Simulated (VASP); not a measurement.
Data:

```yaml
crystal:
  lattice:
    - [1.85130, -3.20655, 0.00000]
    - [1.85130, 3.20655, 0.00000]
    - [0.00000, 0.00000, 5.96700]
  atoms:
    - { symbol: Hf, position: [0.00000, 0.00000, 0.00000] }
    - { symbol: S, position: [0.33333, 0.66667, 0.25000] }
    - { symbol: S, position: [0.66667, 0.33333, 0.75000] }
```

Calculation: PW91 GGA, VASP's PBE PAW potentials (set 64) (plane waves; VASP 6.6.1). Settings: 400 eV cut-off, 6×6×4 Γ-centred mesh, Gaussian smearing of 0.050 eV, potentials Hf_pv S.

**Question.** Give the stress tensor in GPa (positive for a compressed cell).

**Answer.** 
```
-5.06   0.00   0.00
 0.00  -5.06   0.00
 0.00   0.00  -4.45
```
The pressure is its mean diagonal, -4.86 GPa.

The compound is HfS2 in the 1T layered structure. The cell was not relaxed at this level. The run is one of a series of settings (GGA = 91 against the base run), some of them coarse on purpose.
